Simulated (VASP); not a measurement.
Level of theory: PBE GGA, VASP's PBE PAW potentials (set 64) (plane waves; VASP).

Input for VASP

POSCAR:
```
BN
1
    1.2536973349    -2.1714679714     0.0000000000
    1.2536973349     2.1714679714     0.0000000000
   -0.0000000000    -0.0000000000     6.7901938120
B N
2 2
Direct
  0.3333330000   0.6666670000   0.2500000000
  0.6666670000   0.3333330000   0.7500000000
  0.6666670000   0.3333330000   0.2500000000
  0.3333330000   0.6666670000   0.7500000000
```

**INCAR**
```
ALGO = Normal
EDIFF = 1E-7
EDIFFG = -0.01
ENCUT = 600
GGA = PE
IBRION = 2
ISIF = 3
ISMEAR = 0
LASPH = .TRUE.
LCHARG = .FALSE.
LREAL = .FALSE.
LWAVE = .FALSE.
NELM = 100
NSW = 40
PREC = Accurate
PSTRESS = 20
SIGMA = 0.05
SYSTEM = BN
```

KPOINTS:
```
Regular mesh
0
G
  10 10 4
0 0 0
```

POTCAR, in this order: B N (PBE.64 set). Program: vasp_std.

Without a dispersion term in the relaxation, distances and binding between the weakly bound layers, chains or molecules are unreliable, and so is what depends on them.

### Question
What does the run give for the energy per atom (σ→0), without the PV term?

### Answer

| Property | Result |
|---|---|
| energy per atom (σ→0) | -8.794 eV/atom |

### OSZICAR
```
...
DAV:   9    -0.351732821944E+02    0.36841E-02   -0.13423E-02  1216   0.108E+00    0.186E-01
DAV:  10    -0.351742997004E+02   -0.10175E-02   -0.13472E-03  1196   0.322E-01    0.403E-02
DAV:  11    -0.351744090891E+02   -0.10939E-03   -0.21588E-04  1276   0.139E-01    0.274E-02
DAV:  12    -0.351744059337E+02    0.31554E-05   -0.49369E-05  1192   0.640E-02    0.478E-03
DAV:  13    -0.351744061939E+02   -0.26021E-06   -0.21860E-06  1260   0.135E-02    0.103E-03
DAV:  14    -0.351744062942E+02   -0.10033E-06   -0.17290E-07  1144   0.358E-03    0.422E-04
DAV:  15    -0.351744062934E+02    0.80377E-09   -0.56706E-09   788   0.688E-04
   1 F= -.34712900E+02 E0= -.34712900E+02  d E =-.347129E+02
```

The compound is BN in the hex structure. It was relaxed first under an external pressure of 2 GPa. F and E0 in the last line of OSZICAR include the PV term and so are enthalpies; the energy per atom above leaves it out.
